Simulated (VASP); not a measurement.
Data:

```
Pt3Ti
1.0
    4.03276     0.00000     0.00000
    0.00000     3.82018     0.00000
    0.00000     0.00000     3.92501
Ti Pt
1 3
Direct
  0.00000   0.00000   0.00000
  0.00000   0.50000   0.50000
  0.50000   0.00000   0.50000
  0.50534   0.50000   0.00000
```

Level of theory: PBE GGA, VASP's PBE PAW potentials (set 64) (plane waves; VASP). Settings: 400 eV cut-off, 7×7×7 Γ-centred mesh, first-order Methfessel-Paxton smearing of 0.10 eV, potentials Ti_sv Pt.

Unless said otherwise, spin-orbit coupling is left out, though it shifts the bands of the heavy elements here.

What does the run give for the energy per atom (σ→0), pressure, largest force, band gap (on the k-mesh) with the smallest direct gap where there is one?

The band gap (on the k-mesh) comes out as none (metal, semimetal or under 0.01 eV). The energy per atom (σ→0) is -7.371 eV/atom and the pressure is 4.05 GPa. The largest force is 0.130 eV/Å.

Total energies compare only between runs with the same potentials, cut-off and functional.

The compound is Pt3Ti in the L1_2 structure. The cell was not relaxed at this level, atoms are displaced from their ideal sites.
